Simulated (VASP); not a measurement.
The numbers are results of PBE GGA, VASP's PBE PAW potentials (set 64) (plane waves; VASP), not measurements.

VASP ran on this input.

KPOINTS:
```
K-points
0
Gamma
  4 4 4
```

INCAR:
```
# general
SYSTEM   =  BN
PREC     =  Normal
ENCUT    =  500
LREAL    =  .False.
LASPH    =  .True.
NBANDS   =  331

# electronic loop
EDIFF    =  1E-8
NELM     =  1
ALGO     =  Exact

# smearing
ISMEAR   =  0
SIGMA    =  0.01

# functional
GGA      =  PE

# output
LWAVE    =  .True.
LCHARG   =  .False.

# other
LOPTICS  =  .True.
```

### POSCAR
```
BN
1
    0.0000000000     1.8312860000     1.8312860000
    1.8312860000     0.0000000000     1.8312860000
    1.8312860000     1.8312860000     0.0000000000
B N
1 1
Direct
  0.0000000000   0.0000000000   0.0000000000
  0.2500000000   0.2500000000   0.2500000000
```

POTCAR, in this order: B_GW N_GW_new (PBE.64 set). Program: vasp_std. Read from the step before: WAVECAR.

What VASP printed:

OSZICAR:
```
       N       E                     dE             d eps       ncg     rms          rms(c)
DIA:   1    -0.173706820627E+02   -0.17371E+02    0.00000E+00     0   0.000E+00
   1 F= -.17370682E+02 E0= -.17370682E+02  d E =0.000000E+00
 imaginary and real dielectric function
```

File OUTCAR:
```


 plasma frequency squared (from intraband transitions) (eV^2)
  --------------------------------------------------------------------------------------
       0.000       0.000       0.000
       0.000       0.000       0.000
       0.000       0.000       0.000

 plasma frequency squared (from interband transitions, int dw w eps(2)(w)) (eV^2)
  --------------------------------------------------------------------------------------
     959.367       0.000      -0.000       0.000       0.000      -0.000
      -0.000      -0.000     959.367       0.000      -0.000       0.000
       0.000       0.000      -0.000      -0.000     959.367       0.000
```
(Selected blocks of OUTCAR.)

File OUTCAR:
```
 val. band max:        8.2111744135   @ k =   0.0000   0.0000   0.0000

 cond. band min:      12.6034851351   @ k =   0.5000   0.5000   0.0000



 k-point     1 :       0.0000    0.0000    0.0000
  band No.  band energies     occupation
      1     -11.5969      2.00000
      2       8.2107      2.00000
      3       8.2112      2.00000
      4       8.2112      2.00000
      5      16.8131      0.00000
      6      16.8132      0.00000
      7      16.8132      0.00000
      8      17.9241      0.00000
      9      32.2081      0.00000
     10      35.4729      0.00000
     11      35.4729      0.00000
     12      36.0776      0.00000
     13      36.0777      0.00000
     14      36.0777      0.00000
     15      43.0301      0.00000
     16      53.9130      0.00000
     17      53.9134      0.00000
     18      53.9134      0.00000
     19      74.2263      0.00000
     20      74.2263      0.00000
     21      74.2263      0.00000
     22      78.3767      0.00000
     23      78.3767      0.00000
     24      80.8146      0.00000
     25      80.8146      0.00000
     26      80.8147      0.00000
     27      85.0382      0.00000
     28      85.0384      0.00000
     29      85.0384      0.00000
     30      91.5411      0.00000
     31     104.1411      0.00000
     32     104.1411      0.00000
     33     104.1411      0.00000
     34     107.9255      0.00000
     35     107.9255      0.00000
     36     109.6225      0.00000
     37     109.6225      0.00000
     38     109.6225      0.00000
     39     111.9573      0.00000
     40     111.9573      0.00000
     41     113.8930      0.00000
     42     113.8931      0.00000
     43     113.8931      0.00000
     44     114.8623      0.00000
     45     114.8623      0.00000
     46     114.8625      0.00000
     47     115.3758      0.00000
     48     116.0029      0.00000
     49     116.0029      0.00000
     50     116.0029      0.00000
     51     123.2449      0.00000
     52     124.7337      0.00000
...
```

This step starts from the orbitals of the step before and diagonalises the Hamiltonian once, to get many empty bands. It runs no self-consistency loop of its own, so its total energy is only as good as the orbitals it read.

The compound is BN in the zinc blende structure. This cell is one point of a volume scan, at 1.04 of the reference volume. The k-mesh is coarse (spacing up to 0.74 per Å, 2π included), so the numbers may not be converged in it.
